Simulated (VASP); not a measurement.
Output of a VASP run:

### OSZICAR
```
       N       E                     dE             d eps       ncg     rms          rms(c)
DAV:   1     0.847017108461E+02    0.84702E+02   -0.81191E+03  1539   0.134E+03
DAV:   2    -0.101450046396E+01   -0.85716E+02   -0.84006E+02  1549   0.297E+02
DAV:   3    -0.754421460774E+01   -0.65297E+01   -0.64115E+01  1967   0.816E+01
DAV:   4    -0.771121625257E+01   -0.16700E+00   -0.16697E+00  1799   0.143E+01
DAV:   5    -0.771793717264E+01   -0.67209E-02   -0.67207E-02  2260   0.264E+00    0.323E+00
DAV:   6    -0.748433570447E+01    0.23360E+00   -0.26319E-01  1864   0.224E+00    0.182E+00
DAV:   7    -0.742184248417E+01    0.62493E-01   -0.21576E-01  1894   0.315E+00    0.473E-01
DAV:   8    -0.742327307692E+01   -0.14306E-02   -0.14855E-02  1799   0.166E+00    0.163E-01
DAV:   9    -0.742347950341E+01   -0.20643E-03   -0.11879E-03  1894   0.486E-01    0.324E-02
DAV:  10    -0.742348373656E+01   -0.42332E-05   -0.94034E-05  1729   0.704E-02    0.137E-02
DAV:  11    -0.742349742690E+01   -0.13690E-04   -0.39112E-05  1664   0.555E-02    0.833E-03
DAV:  12    -0.742349749391E+01   -0.67006E-07   -0.68561E-07  1912   0.948E-03
   1 F= -.74234975E+01 E0= -.74236926E+01  d E =0.585292E-03
```

**OUTCAR**
```
------------------------ aborting loop because EDIFF is reached ----------------------------------------
  FORCE on cell =-STRESS in cart. coord.  units (eV):
  Direction    XX          YY          ZZ          XY          YZ          ZX
  --------------------------------------------------------------------------------------
  Total        0.2829022      0.5206066      0.5206066      0.0000000      0.0000000      0.0000000
  in kB        5.8631398     10.7895565     10.7895565      0.0000000      0.0000000      0.0000000
  external PRESSURE =       9.1474176 kB  Pullay stress =       0.0000000 kB
  volume of cell :       77.31
      direct lattice vectors                 reciprocal lattice vectors
     0.000000000  3.369824552  3.369824552    -0.146891920  0.148375677  0.148375677
     3.403863183  0.000000000  3.369824552     0.146891920 -0.148375677  0.148375677
     3.403863183  3.369824552  0.000000000     0.146891920  0.148375677 -0.148375677
  FREE ENERGIE OF THE ION-ELECTRON SYSTEM (eV)
  ---------------------------------------------------
  free  energy   TOTEN  =        -7.4234974939 eV

  energy  without entropy=       -7.4240827861  energy(sigma->0) =       -7.42369259
```
(Selected blocks of OUTCAR.)

POSCAR:
```
Mg2Sn
1
    0.0000000000     3.3698245517     3.3698245517
    3.4038631835     0.0000000000     3.3698245517
    3.4038631835     3.3698245517     0.0000000000
Mg Sn
2 1
Direct
  0.2500000000   0.2500000000   0.2500000000
  0.7500000000   0.7500000000   0.7500000000
  0.0000000000   0.0000000000   0.0000000000
```

Write an INCAR and KPOINTS that could have produced this output.

This is not unique; one that fits is the input of the run itself, PBE GGA, plane waves, VASP's PBE PAW potentials (set 64).

**INCAR**
```
ALGO=Normal
EDIFF=1E-7
ENCUT=480
GGA=PE
ISIF=2
ISMEAR=1
LASPH=.TRUE.
LCHARG=.FALSE.
LMAXMIX=4
LREAL=.FALSE.
LWAVE=.FALSE.
NELM=100
PREC=Accurate
SIGMA=0.1
SYSTEM=Mg2Sn
```

**KPOINTS**
```
Automatic mesh
0
Gamma
8 8 8
0 0 0
```

POTCAR, in this order: Mg Sn_d (PBE.64 set). Program: vasp_std.

The compound is Mg2Sn in the antifluorite structure. This cell was strained or had an atom moved on purpose.
